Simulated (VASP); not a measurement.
Level of theory: vdW-DF-cx, VASP's PBE PAW potentials (set 64) (plane waves; VASP).

VASP input:

**POSCAR**
```
Au
1
    0.0000000000     2.0467810982     2.0467810982
    2.0467810982    -0.0000000000     2.0467810982
    2.0467810982     2.0467810982     0.0000000000
Au
1
Direct
  0.0000000000   0.0000000000   0.0000000000
```

### INCAR
```
LREAL  =  .FALSE.
LUSE_VDW  =  .TRUE.
LWAVE  =  .FALSE.
LASPH  =  .TRUE.   # aspherical one-centre terms
ALGO  =  Normal
LMAXMIX  =  6
ISMEAR  =  0   # Gaussian
LCHARG  =  .FALSE.
SIGMA  =  0.05   # width (eV)
SYSTEM  =  Au
LORBIT  =  11
NELM  =  100
GGA  =  CX
AGGAC  =  0.0
PREC  =  Accurate
ICHARG  =  11
ENCUT  =  520   # plane-wave cut-off (eV)
EDIFF  =  1E-7
```

### KPOINTS
```
k-points along high-symmetry lines
15
Line-mode
Reciprocal
  0.000000   0.000000   0.000000 ! GAMMA
  0.500000   0.000000   0.500000 ! X

  0.500000   0.000000   0.500000 ! X
  0.625000   0.250000   0.625000 ! U

  0.375000   0.375000   0.750000 ! K
  0.000000   0.000000   0.000000 ! GAMMA

  0.000000   0.000000   0.000000 ! GAMMA
  0.500000   0.500000   0.500000 ! L

  0.500000   0.500000   0.500000 ! L
  0.500000   0.250000   0.750000 ! W

  0.500000   0.250000   0.750000 ! W
  0.500000   0.000000   0.500000 ! X
```

POTCAR, in this order: Au (PBE.64 set). Program: vasp_std. Read from the step before: CHGCAR.

Output

### OSZICAR
```
       N       E                     dE             d eps       ncg     rms          rms(c)
DAV:   1     0.479034959836E+02    0.47903E+02   -0.59182E+03  1716   0.109E+03
DAV:   2    -0.660097387941E+00   -0.48564E+02   -0.44828E+02  1688   0.202E+02
DAV:   3    -0.103537588406E+01   -0.37528E+00   -0.37505E+00  1888   0.188E+01
DAV:   4    -0.103646978094E+01   -0.10939E-02   -0.10939E-02  1829   0.106E+00
DAV:   5    -0.103647725111E+01   -0.74702E-05   -0.74703E-05  1865   0.822E-02
DAV:   6    -0.103647732093E+01   -0.69825E-07   -0.69369E-07  1890   0.726E-03
   1 F= -.10364773E+01 E0= -.10364697E+01  d E =-.152523E-04
```

OUTCAR:
```
 val. band max:       10.0347577001   @ k =   0.5000   0.4286   0.5714

 cond. band min:      10.2410966782   @ k =   0.5000   0.0000   0.5000



 k-point     1 :       0.0000    0.0000    0.0000
  band No.  band energies     occupation
      1      -0.6069      2.00000
      2       4.5686      2.00000
      3       4.5686      2.00000
      4       4.5686      2.00000
      5       6.0730      2.00000
      6       6.0730      2.00000
      7      23.8197      0.00000
      8      27.7021      0.00000
      9      27.7021      0.00000

 k-point     2 :       0.0357    0.0000    0.0357
  band No.  band energies     occupation
      1      -0.5475      2.00000
      2       4.5377      2.00000
      3       4.5952      2.00000
      4       4.5952      2.00000
      5       6.0398      2.00000
      6       6.0862      2.00000
      7      23.8923      0.00000
      8      27.4800      0.00000
      9      27.6675      0.00000

 k-point     3 :       0.0714    0.0000    0.0714
  band No.  band energies     occupation
      1      -0.3708      2.00000
      2       4.4477      2.00000
      3       4.6745      2.00000
      4       4.6745      2.00000
      5       5.9435      2.00000
      6       6.1252      2.00000
      7      24.1053      0.00000
      8      26.9807      0.00000
      9      27.5378      0.00000

 k-point     4 :       0.1071    0.0000    0.1071
  band No.  band energies     occupation
      1      -0.0818      2.00000
      2       4.3059      2.00000
      3       4.8055      2.00000
      4       4.8055      2.00000
      5       5.7943      2.00000
      6       6.1885      2.00000
      7      24.4455      0.00000
      8      26.4413      0.00000
      9      27.2436      0.00000

 k-point     5 :       0.1429    0.0000    0.1429
  band No.  band energies     occupation
      1       0.3097      2.00000
      2       4.1233      2.00000
      3       4.9864      2.00000
      4       4.9864      2.00000
...
```

The density is held fixed in this step, so its total energy and stress have no physical meaning. Unless said otherwise, spin-orbit coupling is left out, though it shifts the bands of the heavy elements here.

The compound is Au in the fcc structure. It was relaxed first. Gold is a metal: the "val. band max" and "cond. band min" above are only the levels on either side of a Fermi level that this run finds from the k-points along the path alone. That is not gold's true Fermi level, which needs a uniform mesh, so levels near it can be marked filled or empty wrongly, and the difference of the two is not a band gap.
